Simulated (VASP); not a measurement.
Consider the following.

```xyz
18
Lattice="5.6098 0.0000 0.0000 0.0000 5.6098 0.0000 0.0000 0.0000 20.1170" Properties=species:S:1:pos:R:3 pbc="T T T"
Pt     1.4024     1.4024     7.0834
Pt     4.2073     1.4024     7.0834
Pt     1.4024     4.2073     7.0834
Pt     4.2073     4.2073     7.0834
Pt     0.0000     0.0000     9.0668
Pt     2.8049     0.0000     9.0668
Pt     0.0000     2.8049     9.0668
Pt     2.8049     2.8049     9.0668
Pt     1.4024     1.4024    11.0502
Pt     4.2073     1.4024    11.0502
Pt     1.4024     4.2073    11.0502
Pt     4.2073     4.2073    11.0502
Pt     0.0000     0.0000    13.0335
Pt     2.8049     0.0000    13.0335
Pt     0.0000     2.8049    13.0335
Pt     2.8049     2.8049    13.0335
O      0.0000     0.0000    15.0776
H      0.0000     0.0000    16.0693
```

All values below come from PBE GGA, VASP's PBE PAW potentials (set 64) (plane waves; VASP). Settings: PREC = Normal, EDIFF = 1E-5, 400 eV cut-off, 5×5×1 Γ-centred mesh, first-order Methfessel-Paxton smearing of 0.10 eV, potentials Pt O H.

At this cut-off the stress carries a Pulay error, which pulls relaxed volumes low.

Problem. The ions are relaxed. What does this cell relax into?

Solution. 
```xyz
18
Lattice="5.6098 0.0000 0.0000 0.0000 5.6098 0.0000 0.0000 0.0000 20.1170" Properties=species:S:1:pos:R:3 pbc="T T T"
Pt     1.4070     1.4070     7.1530
Pt     4.2028     1.4070     7.1530
Pt     1.4070     4.2028     7.1530
Pt     4.2028     4.2028     7.1530
Pt     0.0000     0.0000     9.0571
Pt     2.8049     0.0000     9.0810
Pt     0.0000     2.8049     9.0810
Pt     2.8049     2.8049     9.1058
Pt     1.3863     1.3863    11.0362
Pt     4.2235     1.3863    11.0362
Pt     1.3863     4.2235    11.0362
Pt     4.2235     4.2235    11.0362
Pt     0.0000     0.0000    13.1123
Pt     2.8049     0.0000    12.9280
Pt     0.0000     2.8049    12.9280
Pt     2.8049     2.8049    12.9476
O      0.0000     0.0000    15.0598
H      0.0000     0.0000    16.0248
```

Problem. How much energy does the relaxation gain?

Solution. The energy (σ→0) changes by -12.0 meV/atom, in 26 ionic steps.

```json
[
 {"step": "1", "E(σ→0) (eV)": "-99.4550", "max force (eV/Å)": "1.231", "pressure (GPa)": "-3.72", "volume (Å³)": "633.08"},
 {"step": "2", "E(σ→0) (eV)": "-99.5489", "max force (eV/Å)": "2.565", "pressure (GPa)": "-3.15", "volume (Å³)": "633.08"},
 {"step": "3", "E(σ→0) (eV)": "-99.5512", "max force (eV/Å)": "2.154", "pressure (GPa)": "-3.23", "volume (Å³)": "633.08"},
 {"step": "4", "E(σ→0) (eV)": "-99.6025", "max force (eV/Å)": "0.908", "pressure (GPa)": "-3.05", "volume (Å³)": "633.08"},
 {"step": "5", "E(σ→0) (eV)": "-99.6133", "max force (eV/Å)": "0.434", "pressure (GPa)": "-2.89", "volume (Å³)": "633.08"},
 {"step": "6", "E(σ→0) (eV)": "-99.6134", "max force (eV/Å)": "0.385", "pressure (GPa)": "-2.89", "volume (Å³)": "633.08"},
 {"step": "7", "E(σ→0) (eV)": "-99.6205", "max force (eV/Å)": "0.313", "pressure (GPa)": "-2.87", "volume (Å³)": "633.08"},
 {"step": "8", "E(σ→0) (eV)": "-99.6345", "max force (eV/Å)": "0.435", "pressure (GPa)": "-2.80", "volume (Å³)": "633.08"},
 {"step": "9", "E(σ→0) (eV)": "-99.6311", "max force (eV/Å)": "1.163", "pressure (GPa)": "-2.63", "volume (Å³)": "633.08"},
 {"step": "10", "E(σ→0) (eV)": "-99.6381", "max force (eV/Å)": "0.704", "pressure (GPa)": "-2.73", "volume (Å³)": "633.08"},
 {"step": "11", "E(σ→0) (eV)": "-99.6433", "max force (eV/Å)": "0.468", "pressure (GPa)": "-2.67", "volume (Å³)": "633.08"},
 {"step": "12", "E(σ→0) (eV)": "-99.6477", "max force (eV/Å)": "0.412", "pressure (GPa)": "-2.56", "volume (Å³)": "633.08"},
 {"step": "13", "E(σ→0) (eV)": "-99.6512", "max force (eV/Å)": "0.358", "pressure (GPa)": "-2.52", "volume (Å³)": "633.08"},
 {"step": "14", "E(σ→0) (eV)": "-99.6596", "max force (eV/Å)": "0.224", "pressure (GPa)": "-2.37", "volume (Å³)": "633.08"},
 {"step": "15", "E(σ→0) (eV)": "-99.6674", "max force (eV/Å)": "0.073", "pressure (GPa)": "-2.07", "volume (Å³)": "633.08"},
 {"step": "16", "E(σ→0) (eV)": "-99.6675", "max force (eV/Å)": "0.080", "pressure (GPa)": "-2.05", "volume (Å³)": "633.08"},
 {"step": "17", "E(σ→0) (eV)": "-99.6684", "max force (eV/Å)": "0.059", "pressure (GPa)": "-2.01", "volume (Å³)": "633.08"},
 {"step": "18", "E(σ→0) (eV)": "-99.6695", "max force (eV/Å)": "0.064", "pressure (GPa)": "-1.92", "volume (Å³)": "633.08"},
 {"step": "19", "E(σ→0) (eV)": "-99.6697", "max force (eV/Å)": "0.158", "pressure (GPa)": "-1.91", "volume (Å³)": "633.08"},
 {"step": "20", "E(σ→0) (eV)": "-99.6697", "max force (eV/Å)": "0.065", "pressure (GPa)": "-1.92", "volume (Å³)": "633.08"},
 {"step": "21", "E(σ→0) (eV)": "-99.6700", "max force (eV/Å)": "0.033", "pressure (GPa)": "-1.91", "volume (Å³)": "633.08"},
 {"step": "22", "E(σ→0) (eV)": "-99.6701", "max force (eV/Å)": "0.034", "pressure (GPa)": "-1.90", "volume (Å³)": "633.08"},
 {"step": "23", "E(σ→0) (eV)": "-99.6701", "max force (eV/Å)": "0.031", "pressure (GPa)": "-1.90", "volume (Å³)": "633.08"},
 {"step": "24", "E(σ→0) (eV)": "-99.6702", "max force (eV/Å)": "0.051", "pressure (GPa)": "-1.89", "volume (Å³)": "633.08"},
 {"step": "25", "E(σ→0) (eV)": "-99.6702", "max force (eV/Å)": "0.054", "pressure (GPa)": "-1.89", "volume (Å³)": "633.08"}
]
```

The cell is a thin slab with vacuum, built from Pt (fcc): (100) face, OH adsorbed.
